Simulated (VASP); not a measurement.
Here is the system:

```
Sr
1.0
    7.37221     0.00000     0.00000
    4.91480     5.49492     0.00000
    0.00000     0.00000    31.00214
Sr
12
Direct
  0.34889   0.34889   0.26142
  0.64971   0.64971   0.30565
  0.95007   0.95007   0.34729
  0.25127   0.25127   0.39061
  0.55040   0.55040   0.43466
  0.85029   0.85029   0.47799
  0.14971   0.14971   0.52201
  0.44960   0.44960   0.56534
  0.74873   0.74873   0.60939
  0.04993   0.04993   0.65271
  0.35029   0.35029   0.69435
  0.65111   0.65111   0.73858
```

These are PBE GGA, VASP's PBE PAW potentials (set 64) (plane waves; VASP) values and carry that method's errors. Run with PREC = Normal, 400 eV cut-off, 5×5×1 Γ-centred mesh, first-order Methfessel-Paxton smearing of 0.10 eV, potentials Sr_sv.

Task: Estimate the energy per atom (σ→0), band gap (on the k-mesh) with the smallest direct gap where there is one.

Result: 
```yaml
band gap (on the k-mesh): none (metal, semimetal or under 0.01 eV)
energy per atom (σ→0): -1.462 eV/atom
```

Only differences to runs with the same potentials and settings are physical.

The cell is a thin slab with vacuum, built from Sr (fcc): (210) face.
